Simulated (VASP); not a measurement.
OSZICAR of a VASP run on YN (rock salt):

OSZICAR:
```
       N       E                     dE             d eps       ncg     rms          rms(c)
DAV:   1     0.527008800246E+02    0.52701E+02   -0.85402E+03   480   0.132E+03
DAV:   2    -0.186825950719E+02   -0.71383E+02   -0.65049E+02   624   0.249E+02
DAV:   3    -0.218074840498E+02   -0.31249E+01   -0.31052E+01   608   0.471E+01
DAV:   4    -0.219170701910E+02   -0.10959E+00   -0.10954E+00   604   0.823E+00
DAV:   5    -0.219204001401E+02   -0.33299E-02   -0.33299E-02   604   0.131E+00    0.317E+01
DAV:   6    -0.183964375183E+02    0.35240E+01   -0.17988E+01   560   0.309E+01    0.328E+01
DAV:   7    -0.182405924473E+02    0.15585E+00   -0.13510E+00   584   0.881E+00    0.242E+01
DAV:   8    -0.182309091241E+02    0.96833E-02   -0.25775E-01   608   0.489E+00    0.860E+00
DAV:   9    -0.182209295917E+02    0.99795E-02   -0.32479E-02   568   0.171E+00    0.737E-01
DAV:  10    -0.182211032165E+02   -0.17362E-03   -0.71481E-04   580   0.251E-01    0.627E-01
DAV:  11    -0.182213385560E+02   -0.23534E-03   -0.63984E-04   528   0.298E-01    0.130E-01
DAV:  12    -0.182213344064E+02    0.41496E-05   -0.48210E-05   580   0.598E-02    0.891E-02
DAV:  13    -0.182213339087E+02    0.49774E-06   -0.18825E-06   488   0.126E-02
   1 F= -.18221334E+02 E0= -.18221334E+02  d E =-.441813E-06
```

Q: Which electronic solver shows in the log?

A: It is blocked Davidson (ALGO = Normal, or the opening steps of other solvers). The INCAR had ALGO = Normal.

Q: Can the final energy be trusted as converged?

A: Self-consistency was reached. It stopped with EDIFF = 1E-6, NELM = 100 (PBE GGA, plane waves, VASP's PBE PAW potentials (set 64)).

The compound is YN in the rock salt structure. The cell was not relaxed at this level.
